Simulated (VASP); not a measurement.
VASP runs on AgPd (space group R-3m) share one base input (LDA (Ceperley-Alder, Perdew-Zunger), plane waves, VASP's LDA PAW potentials (set 64)) and change the settings named in each case.

### POSCAR
```
AgPd
4.9127780
  0.2874025653   0.1659319839   0.9433271766
 -0.2874025653   0.1659319839   0.9433271766
  0.0000000000  -0.3318639678   0.9433271766
Ag Pd
1 1
Cartesian
  0.0000000000   0.0000000000   0.0000000000
  0.0000000000   0.0000000000   1.4149907649
```

**INCAR**
```
! general
SYSTEM  = AgPd
PREC    = Accurate
ENCUT   = 300
LREAL   = .False.
LASPH   = .True.

! electronic loop
EDIFF   = 1E-6
NELM    = 100
ALGO    = Normal
LMAXMIX = 4

! smearing
ISMEAR  = -1
SIGMA   = 0.05

! ions
ISIF    = 2

! output
LWAVE   = .False.
LCHARG  = .False.
```

KPOINTS:
```
Regular mesh
0
gamma
11 11 11
0 0 0
```

POTCAR, in this order: Ag Pd (LDA.64 set). Program: vasp_std.

```
change                                                                                                              E(σ→0) (eV/atom)  pressure (GPa)  −TS (eV)
------------------------------------------------------------------------------------------------------------------  ----------------  --------------  --------
base run                                                                                                                     -5.1776          -10.08   -0.0071
GGA = PS, POTCAR Ag Pd (PBE.64 set)                                                                                          -4.6952           -5.31   -0.0071
GGA_COMPAT = .FALSE., LNONCOLLINEAR = .TRUE., LSORBIT = .TRUE., MAGMOM = 0.0 0.0 0.0 0.0 0.0 0.0, program vasp_ncl           -5.2125          -10.12   -0.0073
KPOINTS 6×6×6 Γ-centred mesh                                                                                                 -5.1969          -10.38   -0.0063
```
 Energies of different potentials or functionals have different zeros.

The structure comes from a computed database's AgPd entry (R-3m); how it stands against other phases isn't given here. The cell was not relaxed at this level. The electron count is odd and the run is not spin-polarised, which forces a metal.
